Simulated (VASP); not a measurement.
# NiBi (F-43m) in VASP: further runs, part 2 of 2

VASP 6.6.1. The steps go on from the part before.

### 3 Single point, PBEsol, collinear spin, ferromagnetic start

This run uses another cell than the first one, of 22.50 Å³/atom, 1.120 times its volume.

The input, INCAR:

```
SYSTEM = NiBi
PREC = Accurate
ENCUT = 520
EDIFF = 1E-6
ISMEAR = 0
SIGMA = 0.05
LREAL = .FALSE.
LASPH = .TRUE.
NELM = 150
ALGO = Normal
ISIF = 2
LWAVE = .FALSE.
LCHARG = .TRUE.
ISPIN = 2
MAGMOM = 0.05 0
LORBIT = 11
LMAXMIX = 4
GGA = PS
LELF = .TRUE.
LVHAR = .TRUE.
NBANDS = 24
```

The input, KPOINTS:

```
regular mesh
0
G
  10 10 10
  0 0 0
```

The input, POSCAR:

```
NiBi
1.0
    0.0000000000      2.8231415453      2.8231415453
    2.8231415453      0.0000000000      2.8231415453
    2.8231415453      2.8231415453      0.0000000000
Ni Bi
1 1
Direct
    0.0000000000      0.0000000000      0.0000000000
    0.2500000000      0.2500000000      0.2500000000
```

Potentials or basis: VASP PAW PBE potentials, release 64 (Ni, Bi_d).

Run with:

```
cat potpaw_PBE.64/Ni/POTCAR potpaw_PBE.64/Bi_d/POTCAR > POTCAR
mpirun -np 1 vasp_std > vasp.out
```

OUTCAR:

```text
SYSTEM = NiBi
   PREC = Accurate
   ENCUT = 520
   EDIFF = 1E-6
   ISMEAR = 0
   LREAL = .FALSE.
   LASPH = .TRUE.
   NELM = 150
   ISIF = 2
   ISPIN = 2
   LORBIT = 11
   GGA = PS

 ion  position               nearest neighbor table
   1  0.000  0.000  0.000-   2 2.44   2 2.44   2 2.44   2 2.44
   2  0.250  0.250  0.250-   1 2.44   1 2.44   1 2.44   1 2.44

  LATTYP: Found a face centered cubic cell.
 ALAT       =     5.6462830906

  Lattice vectors:

 A1 = (   0.0000000000,   2.8231415453,   2.8231415453)
 A2 = (   2.8231415453,   0.0000000000,   2.8231415453)
 A3 = (   2.8231415453,   2.8231415453,   0.0000000000)

Analysis of symmetry for initial positions (statically):
=====================================================================
 Subroutine PRICEL returns:
 Original cell was already a primitive cell.

 Routine SETGRP: Setting up the symmetry group for a
 face centered cubic supercell.

 Subroutine GETGRP returns: Found 24 space group operations
 (whereof 24 operations were pure point group operations)
 out of a pool of 48 trial point group operations.

The static configuration has the point symmetry T_d .

Analysis of symmetry for dynamics (positions and initial velocities):
=====================================================================
 Subroutine PRICEL returns:
 Original cell was already a primitive cell.

 Routine SETGRP: Setting up the symmetry group for a
 face centered cubic supercell.

 Subroutine GETGRP returns: Found 24 space group operations
 (whereof 24 operations were pure point group operations)
 out of a pool of 48 trial point group operations.

The dynamic configuration has the point symmetry T_d .

Analysis of structural, dynamic, and magnetic symmetry:
=====================================================================
 Subroutine PRICEL returns:
 Original cell was already a primitive cell.

 Routine SETGRP: Setting up the symmetry group for a
 face centered cubic supercell.

 Subroutine GETGRP returns: Found 24 space group operations
 (whereof 24 operations were pure point group operations)
 out of a pool of 48 trial point group operations.

The overall configuration has the point symmetry T_d .

 Subroutine INISYM returns: Found 24 space group operations
 (whereof 24 operations are pure point group operations),
 and found     1 'primitive' translations

----------------------------------------------------------------------------------------

                                     Primitive cell

  volume of cell :      45.0016

  direct lattice vectors                    reciprocal lattice vectors
     0.000000000  2.823141545  2.823141545    -0.177107663  0.177107663  0.177107663
     2.823141545  0.000000000  2.823141545     0.177107663 -0.177107663  0.177107663
     2.823141545  2.823141545  0.000000000     0.177107663  0.177107663 -0.177107663

  length of vectors
     3.992525062  3.992525062  3.992525062     0.306759470  0.306759470  0.306759470

  position of ions in fractional coordinates (direct lattice)
     0.000000000  0.000000000  0.000000000
     0.250000000  0.250000000  0.250000000

[... 66 lines left out ...]
 SYSTEM =  NiBi
   PREC   = accura    normal or accurate (medium, high low for compatibility)
   ISTART =      0    job   : 0-new  1-cont  2-samecut
   ICHARG =      2    charge: 1-file 2-atom 10-const
   ISPIN  =      2    spin polarized calculation?
   LNONCOLLINEAR =      F non collinear calculations
   LSORBIT =      F    spin-orbit coupling
   LASPH  =      T    aspherical Exc in radial PAW
   ENCUT  =  520.0 eV  38.22 Ry    6.18 a.u.   7.42  7.42  7.42*2*pi/ulx,y,z
   NELM   =    150;   NELMIN=  2; NELMDL= -5     # of ELM steps
   EDIFF  = 0.1E-05   stopping-criterion for ELM
   LREAL  =      F    real-space projection
   EDIFFG = 0.1E-04   stopping-criterion for IOM
   NSW    =      0    number of steps for IOM
   IBRION =     -1    ionic relax: 0-MD 1-quasi-New 2-CG
   NFREE  =      0    steps in history (QN), initial steepest desc. (CG)
   ISIF   =      2    stress and relaxation
   ISYM   =      2    0-nonsym 1-usesym 2-fastsym
   POTIM  = 0.5000    time-step for ionic-motion
   TEBEG  =    0.0;   TEEND  =   0.0 temperature during run
   PSTRESS=    0.0 pullay stress
   NELECT =      25.0000    total number of electrons
   NUPDOWN=      -1.0000    fix difference up-down
   EMIN   =  10.00;   EMAX   =-10.00  energy-range for DOS
   EFERMI =   0.00;   METHOD = LEGACY
   ISMEAR =     0;   SIGMA  =   0.05  broadening in eV -4-tet -1-fermi 0-gaus
   EFERMI_NEDOS =   21; number of points for ismear=-14 and -15
   IALGO  =     38    algorithm
   IMIX   =      4    mixing-type and parameters
     AMIX     =   0.40;   BMIX     =  1.00
     AMIX_MAG =   1.60;   BMIX_MAG =  1.00
  volume/ion in A,a.u.               =      22.50       151.84
  Fermi-wavevector in a.u.,A,eV,Ry     =   1.345795  2.543183 24.642378  1.811164
  Thomas-Fermi vector in A             =   2.473679
   LORBIT       =     11    0 simple, 1 ext, 2 COOP (PROOUT), +10 PAW based schemes
   GGA     = PS    functional components
   LHFCALC =     F    Hartree Fock is set to
   AEXX    =    0.0000 exact exchange contribution
   IVDW    =     0    specifies the selected vdW correction
   LEPSILON=     F    determine dielectric tensor
   LRPA    =     F    only Hartree local field effects (RPA)
 spin polarized calculation
 Gauss-broadening in eV      SIGMA  =   0.05
  energy-cutoff  :      520.00
  volume of cell :       45.00
 maximum number of plane-waves:      1243
 NGX is ok and might be reduce to    30
   NGX = 15   NGY = 15   NGZ = 15

 number of electron      24.9999999 magnetization      -0.0000371

 number of electron      24.9999999 magnetization       0.0000062

 Free energy of the ion-electron system (eV)
  ---------------------------------------------------
  ext. energy  EPLUGINS =         0.00000000
  ---------------------------------------------------
  free energy    TOTEN  =        -9.43291466 eV

  energy without entropy =       -9.43201432  energy(sigma->0) =       -9.43246449

 E-fermi :   6.8193     XC(G=0): -10.6560

 val. band max:        6.7725414082   @ k =  -0.4000   0.2000   0.0000
 cond. band min:       6.8297741520   @ k =   0.3000   0.3000   0.0000
 fundamental gap:      0.0572327438
 Fermi energy:         6.8193323702

 spin component 1

 k-point     1 :       0.0000    0.0000    0.0000
  band No.  band energies     occupation
      1     -15.6349      1.00000
      2     -15.6349      1.00000
      3     -15.6349      1.00000
      4     -15.5551      1.00000
      5     -15.5551      1.00000
      6      -5.7034      1.00000
[... 637 lines left out ...]
     23      22.8849      0.00000
     24      24.2277      0.00000

 [... further k-points ...]

 spin component 2

 k-point     1 :       0.0000    0.0000    0.0000
  band No.  band energies     occupation
      1     -15.6349      1.00000
      2     -15.6349      1.00000
      3     -15.6349      1.00000
      4     -15.5551      1.00000
      5     -15.5551      1.00000
      6      -5.7034      1.00000
[... 637 lines left out ...]
     23      22.8849      0.00000
     24      24.2275      0.00000

 [... further k-points ...]

------------------------ aborting loop because EDIFF is reached ----------------------------------------

  FORCE on cell =-STRESS in cart. coord.  units (eV):
  Direction    XX          YY          ZZ          XY          YZ          ZX
  --------------------------------------------------------------------------------------
  -------------------------------------------------------------------------------------
  Total        2.0125648      2.0125648      2.0125648     -0.0000000     -0.0000000     -0.0000000
  in kB       71.6526903     71.6526903     71.6526903     -0.0000000     -0.0000000     -0.0000000
  external PRESSURE =      71.6526903 kB  Pullay stress =       0.0000000 kB

 VOLUME and BASIS-vectors are now :
 -----------------------------------------------------------------------------
  energy-cutoff  :      520.00
  volume of cell :       45.00
      direct lattice vectors                 reciprocal lattice vectors
     0.000000000  2.823141545  2.823141545    -0.177107663  0.177107663  0.177107663
     2.823141545  0.000000000  2.823141545     0.177107663 -0.177107663  0.177107663
     2.823141545  2.823141545  0.000000000     0.177107663  0.177107663 -0.177107663

 POSITION                                       TOTAL-FORCE (eV/Angst)
 -----------------------------------------------------------------------------------
      0.00000      0.00000      0.00000        -0.000000      0.000000     -0.000000
      1.41157      1.41157      1.41157         0.000000     -0.000000      0.000000
 -----------------------------------------------------------------------------------
    total drift:                                0.000002      0.000002      0.000002

  FREE ENERGIE OF THE ION-ELECTRON SYSTEM (eV)
  ---------------------------------------------------
  free  energy   TOTEN  =        -9.4329146608 eV

  energy  without entropy=       -9.4320143222  energy(sigma->0) =       -9.43246449

 total charge

# of ion       s       p       d       tot
------------------------------------------
    1        0.528   0.398   8.516   9.442
    2        1.459   1.566   9.969  12.995
--------------------------------------------------
tot          1.987   1.964  18.485  22.436

 magnetization (x)

# of ion       s       p       d       tot
------------------------------------------
    1       -0.000  -0.000  -0.000  -0.000
    2       -0.000   0.000   0.000   0.000
--------------------------------------------------
tot         -0.000   0.000  -0.000  -0.000
```

OSZICAR:

```text
N       E                     dE             d eps       ncg     rms          rms(c)
DAV:   1     0.215401128142E+03    0.21540E+03   -0.11828E+04  4560   0.129E+03
DAV:   2     0.859412535337E+01   -0.20681E+03   -0.19832E+03  4768   0.339E+02
DAV:   3    -0.949260326403E+01   -0.18087E+02   -0.17950E+02  5248   0.103E+02
DAV:   4    -0.100044266891E+02   -0.51182E+00   -0.51162E+00  5624   0.181E+01
DAV:   5    -0.100274928001E+02   -0.23066E-01   -0.23065E-01  6520   0.352E+00    0.824E+00
DAV:   6    -0.115116527483E+02   -0.14842E+01   -0.22240E+01  5464   0.432E+01    0.122E+01
DAV:   7    -0.945437158476E+01    0.20573E+01   -0.55748E+00  5248   0.309E+01    0.121E+00
DAV:   8    -0.944822117914E+01    0.61504E-02   -0.26487E-01  6592   0.429E+00    0.133E+00
DAV:   9    -0.943318923167E+01    0.15032E-01   -0.97186E-02  5488   0.299E+00    0.160E-01
DAV:  10    -0.943289924686E+01    0.28998E-03   -0.37553E-03  6336   0.642E-01    0.492E-02
DAV:  11    -0.943291869489E+01   -0.19448E-04   -0.30636E-04  6456   0.148E-01    0.340E-02
DAV:  12    -0.943291571839E+01    0.29765E-05   -0.24434E-05  6112   0.431E-02    0.136E-02
DAV:  13    -0.943291452102E+01    0.11974E-05   -0.59924E-06  5104   0.192E-02    0.245E-03
DAV:  14    -0.943291466081E+01   -0.13979E-06   -0.67183E-07  3240   0.729E-03
   1 F= -.94329147E+01 E0= -.94324645E+01  d E =-.900339E-03  mag=    -0.0000
```

stdout:

```text
POSCAR found type information on POSCAR NiBi
 POSCAR found :  2 types and       2 ions
 scaLAPACK will be used
 -----------------------------------------------------------------------------
|                                                                             |
|                                                                             |
|     You enforced a specific xc type in the INCAR file but a different       |
|     I HOPE YOU KNOW WHAT YOU ARE DOING!                                     |
|                                                                             |
 -----------------------------------------------------------------------------

 LDA part: xc-table for (Slater+PW92), standard interpolation
 POSCAR, INCAR and KPOINTS ok, starting setup
 FFT: planning ... GRIDC
 FFT: planning ... GRID_SOFT
 FFT: planning ... GRID
 WAVECAR not read
 entering main loop
```

It took 68 s on 1 thread of AMD EPYC 9R14 (Zen 4), shared host; peak memory 0.2 GiB.

Results:

```yaml
Free_energy: -9.4329 eV
Pressure: 7.2 GPa
Net_moment: 0.00 μB per cell
Valence_electrons_inside_the_program's_atomic_spheres: Ni 9.44; Bi 12.99
```

Levels at points of the mesh, in eV from the Fermi level:
Spin up:
| k point | band 9 | band 10 | band 11 | band 12 | band 13 | band 14 | band 15 | band 16 |
| --- | --- | --- | --- | --- | --- | --- | --- | --- |
| (0.00, 0.00, 0.00) | -2.69 | -1.61 | -1.61 | 4.06 | 4.06 | 4.06 | 4.51 | 6.89 |
| (0.50, 0.00, 0.00) | -2.54 | -1.60 | -1.60 | -1.50 | 2.09 | 2.09 | 4.83 | 7.52 |
| (0.50, 0.50, 0.00) | -2.09 | -1.78 | -1.61 | -1.28 | -0.49 | -0.49 | 3.86 | 4.65 |
Spin down:
| k point | band 10 | band 11 | band 12 | band 13 | band 14 | band 15 |
| --- | --- | --- | --- | --- | --- | --- |
| (0.00, 0.00, 0.00) | -1.61 | -1.61 | 4.06 | 4.06 | 4.06 | 4.51 |
| (0.50, 0.00, 0.00) | -1.60 | -1.60 | -1.50 | 2.09 | 2.09 | 4.83 |
| (0.50, 0.50, 0.00) | -1.78 | -1.61 | -1.28 | -0.49 | -0.49 | 3.86 |

Caveat: the PAW data sets were made with another functional, which shifts forces and pressure a little; spin-orbit coupling is left out, which moves the levels of the heavy elements.

### 4 Single point, PBEsol, collinear spin, ferromagnetic start (volume scaled by 0.960)

The input, INCAR:

```
SYSTEM = NiBi
PREC = Accurate
ENCUT = 520
EDIFF = 1E-6
ISMEAR = 0
SIGMA = 0.05
LREAL = .FALSE.
LASPH = .TRUE.
NELM = 150
ALGO = Fast
ISIF = 2
LWAVE = .FALSE.
LCHARG = .FALSE.
ISPIN = 2
MAGMOM = 0.05 0
LORBIT = 11
LMAXMIX = 4
GGA = PS
NBANDS = 24
```

The input, KPOINTS:

```
Automatic mesh
0
G
  10 10 10
  0 0 0
```

The input, POSCAR:

```
NiBi
1.0
    0.0000000000      2.8629209814      2.8629209814
    2.8629209814      0.0000000000      2.8629209814
    2.8629209814      2.8629209814      0.0000000000
Ni Bi
1 1
Direct
    0.0000000000      0.0000000000      0.0000000000
    0.2500000000      0.2500000000      0.2500000000
```

Run with:

```
cat potpaw_PBE.64/Ni/POTCAR potpaw_PBE.64/Bi_d/POTCAR > POTCAR
mpirun -np 1 vasp_std > vasp.out
```

Wall time 80 s (1 thread of AMD EPYC 9R14 (Zen 4), shared host); peak memory 0.21 GiB.

The run converged. Its results:

| Quantity | Value |
| --- | --- |
| Free energy | -9.4947 eV |
| Pressure | 3.2 GPa |
| Net moment | 0.00 μB per cell |
| Valence electrons inside the program's atomic spheres | Ni 9.37; Bi 12.95 |

Levels at points of the mesh, in eV from the Fermi level:
Spin up:
| k point | band 9 | band 10 | band 11 | band 12 | band 13 | band 14 | band 15 | band 16 |
| --- | --- | --- | --- | --- | --- | --- | --- | --- |
| (0.00, 0.00, 0.00) | -2.56 | -1.52 | -1.52 | 3.83 | 3.83 | 3.83 | 4.18 | 6.74 |
| (0.50, 0.00, 0.00) | -2.42 | -1.51 | -1.51 | -1.42 | 1.98 | 1.98 | 4.59 | 7.37 |
| (0.50, 0.50, 0.00) | -2.01 | -1.67 | -1.51 | -1.23 | -0.44 | -0.44 | 3.78 | 4.56 |
Spin down:
| k point | band 8 | band 9 | band 10 | band 11 | band 12 | band 13 | band 14 | band 15 | band 16 | band 17 |
| --- | --- | --- | --- | --- | --- | --- | --- | --- | --- | --- |
| (0.00, 0.00, 0.00) | -2.56 | -2.56 | -1.52 | -1.52 | 3.83 | 3.83 | 3.83 | 4.18 | 6.74 | 6.74 |
| (0.50, 0.00, 0.00) | -2.42 | -2.42 | -1.51 | -1.51 | -1.42 | 1.98 | 1.98 | 4.59 | 7.37 | 7.37 |
| (0.50, 0.50, 0.00) | -2.01 | -2.01 | -1.67 | -1.51 | -1.23 | -0.44 | -0.44 | 3.78 | 4.56 | 13.82 |

Caveat: the cell differs from its parent crystal (volume scaled by 0.960); the PAW data sets were made with another functional, which shifts forces and pressure a little; spin-orbit coupling is left out, which moves the levels of the heavy elements.

### 5 Single point, PBEsol, collinear spin, ferromagnetic start (volume scaled by 0.980)

The input, INCAR:

```
SYSTEM = NiBi
  PREC = Accurate
  ENCUT = 520
  EDIFF = 1E-6
  ISMEAR = 0
  SIGMA = 0.05
  LREAL = .FALSE.
  LASPH = .TRUE.
  NELM = 150
  ALGO = Normal
  ISIF = 2
  LWAVE = .FALSE.
  LCHARG = .TRUE.
  ISPIN = 2
  MAGMOM = 0.05 0
  LORBIT = 11
  LMAXMIX = 4
  GGA = PS
  LELF = .TRUE.
  LVHAR = .TRUE.
  NBANDS = 24
```

The input, KPOINTS:

```
regular mesh
0
G
  10 10 10
  0 0 0
```

The input, POSCAR:

```
NiBi
1.0
    0.0000000000      2.8826658879      2.8826658879
    2.8826658879      0.0000000000      2.8826658879
    2.8826658879      2.8826658879      0.0000000000
Ni Bi
1 1
Direct
    0.0000000000      0.0000000000      0.0000000000
    0.2500000000      0.2500000000      0.2500000000
```

Run with:

```
cat potpaw_PBE.64/Ni/POTCAR potpaw_PBE.64/Bi_d/POTCAR > POTCAR
mpirun -np 1 vasp_std > vasp.out
```

It took 65 s on 1 thread of AMD EPYC 9R14 (Zen 4), shared host; peak memory 0.21 GiB.

It converged, with:

```
Free energy                                           : -9.5089 eV
Pressure                                              : 1.4 GPa
Net moment                                            : 0.00 μB per cell
Valence electrons inside the program's atomic spheres : Ni 9.34; Bi 12.93
```

Levels at points of the mesh, in eV from the Fermi level:
Spin up:
| k point | band 10 | band 11 | band 12 | band 13 | band 14 | band 15 |
| --- | --- | --- | --- | --- | --- | --- |
| (0.00, 0.00, 0.00) | -1.48 | -1.48 | 3.73 | 3.73 | 3.73 | 4.02 |
| (0.50, 0.00, 0.00) | -1.47 | -1.47 | -1.39 | 1.93 | 1.93 | 4.47 |
| (0.50, 0.50, 0.00) | -1.62 | -1.47 | -1.21 | -0.42 | -0.42 | 3.74 |
Spin down:
| k point | band 8 | band 9 | band 10 | band 11 | band 12 | band 13 | band 14 | band 15 | band 16 | band 17 |
| --- | --- | --- | --- | --- | --- | --- | --- | --- | --- | --- |
| (0.00, 0.00, 0.00) | -2.51 | -2.51 | -1.48 | -1.48 | 3.73 | 3.73 | 3.73 | 4.02 | 6.67 | 6.67 |
| (0.50, 0.00, 0.00) | -2.36 | -2.36 | -1.47 | -1.47 | -1.39 | 1.93 | 1.93 | 4.47 | 7.29 | 7.29 |
| (0.50, 0.50, 0.00) | -1.97 | -1.97 | -1.62 | -1.47 | -1.21 | -0.42 | -0.42 | 3.74 | 4.51 | 13.62 |

Caveat: the cell differs from its parent crystal (volume scaled by 0.980); the PAW data sets were made with another functional, which shifts forces and pressure a little; spin-orbit coupling is left out, which moves the levels of the heavy elements.

### 6 The runs side by side

| cell | gap on the mesh (eV) | pressure (GPa) | moment (μB) |
| --- | --- | --- | --- |
| a = 3.845 Å, angles 60.0°, 2 atoms | none | 22.4 | 0.00 |
| a = 3.993 Å, angles 60.0°, 2 atoms | none | 7.2 | 0.00 |
| a = 4.049 Å, angles 60.0°, 2 atoms | none | 3.2 | 0.00 |
| a = 4.077 Å, angles 60.0°, 2 atoms | none | 1.4 | 0.00 |

Alike in all rows: task single point; level PBEsol; potentials or basis VASP PAW PBE potentials, release 64 (Ni, Bi_d); spin collinear, ferromagnetic start; k mesh 10 × 10 × 10; cutoff (eV) 520; smearing gaussian 0.05 eV.

Caveats: the PAW data sets were made with another functional, which shifts forces and pressure a little; spin-orbit coupling is left out, which moves the levels of the heavy elements.

Total energies depend on the potentials used, so only differences within one code and one set of settings carry meaning.
